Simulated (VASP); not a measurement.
These are PBE GGA, VASP's PBE PAW potentials (set 64) (plane waves; VASP 6.6.1) values and carry that method's errors.

VASP input:

POSCAR:
```
Sc
1.0
  3.2912200000   0.0000000000   0.0000000000
 -1.6456100000   2.8502800000   0.0000000000
  0.0000000000   0.0000000000   5.3325700000
Sc
2
Cartesian
 -0.0028485509   1.8678255376   1.3546220920
  1.6484585509   0.9824544624   3.9779479080
```

KPOINTS:
```
Automatic mesh
0
Gamma
6 6 3
0 0 0
```

**INCAR**
```
SYSTEM = Sc
PREC = Accurate
ENCUT = 300
EDIFF = 1E-6
NELM = 100
ALGO = Normal
LREAL = .FALSE.
LASPH = .TRUE.
ISMEAR = 0
SIGMA = 0.136
GGA = PE
LMAXMIX = 4
LWAVE = .FALSE.
LCHARG = .FALSE.
ISIF = 2
ISPIN = 2
LORBIT = 11
```

POTCAR, in this order: Sc_sv (PBE.64 set). Program: vasp_std. The INCAR's line for the spin-polarised start is left out here.

Output of the run:

**OSZICAR**
```
       N       E                     dE             d eps       ncg     rms          rms(c)
DAV:   1     0.263345466361E+03    0.26335E+03   -0.92017E+03  3760   0.971E+02
DAV:   2    -0.172609829772E+01   -0.26507E+03   -0.26241E+03  4600   0.575E+02
DAV:   3    -0.134877851665E+02   -0.11762E+02   -0.11454E+02  5912   0.118E+02
DAV:   4    -0.136144535254E+02   -0.12667E+00   -0.12658E+00  5032   0.123E+01
DAV:   5    -0.136169773220E+02   -0.25238E-02   -0.25235E-02  6008   0.157E+00    0.961E+00
DAV:   6    -0.126182247125E+02    0.99875E+00   -0.33270E+00  4544   0.199E+01    0.326E+00
DAV:   7    -0.124947012078E+02    0.12352E+00   -0.63301E-01  4848   0.847E+00    0.151E+00
DAV:   8    -0.124942202799E+02    0.48093E-03   -0.59583E-02  4944   0.207E+00    0.723E-01
DAV:   9    -0.124919928516E+02    0.22274E-02   -0.80941E-03  4584   0.686E-01    0.410E-01
DAV:  10    -0.124920110996E+02   -0.18248E-04   -0.59353E-03  4792   0.596E-01    0.911E-02
DAV:  11    -0.124925434551E+02   -0.53236E-03   -0.95811E-04  5384   0.227E-01    0.609E-02
DAV:  12    -0.124929359085E+02   -0.39245E-03   -0.95962E-04  4792   0.165E-01    0.236E-02
DAV:  13    -0.124930158396E+02   -0.79931E-04   -0.23293E-04  5200   0.723E-02    0.143E-02
DAV:  14    -0.124930445193E+02   -0.28680E-04   -0.94758E-05  4336   0.443E-02    0.819E-03
DAV:  15    -0.124930539943E+02   -0.94750E-05   -0.31129E-05  3888   0.263E-02    0.343E-03
DAV:  16    -0.124930563770E+02   -0.23827E-05   -0.56291E-06  3736   0.153E-02    0.102E-03
DAV:  17    -0.124930567202E+02   -0.34319E-06   -0.45847E-07  2232   0.918E-03
   1 F= -.12493057E+02 E0= -.12475210E+02  d E =-.356944E-01  mag=     0.7753
```

File OUTCAR:
```
------------------------ aborting loop because EDIFF is reached ----------------------------------------
  FORCE on cell =-STRESS in cart. coord.  units (eV):
  Direction    XX          YY          ZZ          XY          YZ          ZX
  --------------------------------------------------------------------------------------
  Total        0.0580878     -0.1681344     -0.7072116      0.0092366     -0.0185455     -0.0018479
  in kB        1.8604355     -5.3850066    -22.6505608      0.2958291     -0.5939758     -0.0591846
  external PRESSURE =      -8.7250440 kB  Pullay stress =       0.0000000 kB
  volume of cell :       50.02
      direct lattice vectors                 reciprocal lattice vectors
     3.291220000  0.000000000  0.000000000     0.303838698  0.175421362  0.000000000
    -1.645610000  2.850280000  0.000000000     0.000000000  0.350842724  0.000000000
     0.000000000  0.000000000  5.332570000     0.000000000  0.000000000  0.187526840
 POSITION                                       TOTAL-FORCE (eV/Angst)
 -----------------------------------------------------------------------------------
     -0.00285      1.86783      1.35462         0.007940      0.077686     -0.138019
      1.64846      0.98245      3.97795        -0.007940     -0.077686      0.138019
 -----------------------------------------------------------------------------------
    total drift:                               -0.000000     -0.000000     -0.000000
  FREE ENERGIE OF THE ION-ELECTRON SYSTEM (eV)
  ---------------------------------------------------
  free  energy   TOTEN  =       -12.4930567202 eV

  energy  without entropy=      -12.4573623385  energy(sigma->0) =      -12.47520953

 total charge

# of ion       s       p       d       tot
------------------------------------------
    1        2.271   6.103   0.985   9.359
    2        2.271   6.103   0.985   9.359
--------------------------------------------------
tot          4.543  12.207   1.969  18.719

 magnetization (x)

# of ion       s       p       d       tot
------------------------------------------
    1        0.002   0.032   0.180   0.214
    2        0.002   0.032   0.180   0.214
--------------------------------------------------
tot          0.003   0.065   0.360   0.428
```
(Selected blocks of OUTCAR.)

At this cut-off the stress carries a Pulay error, which pulls relaxed volumes low. The run starts ferromagnetic, with 1 μB on each atom, and keeps a moment. Real hcp scandium is a paramagnet without ordered moments, and the moment here was checked neither on a denser k-mesh nor against a non-magnetic run, so it isn't a property of the metal.

The structure comes from a computed database's Sc entry; how it stands against other phases isn't given here. The cell was not relaxed at this level, atoms are displaced from their ideal sites.
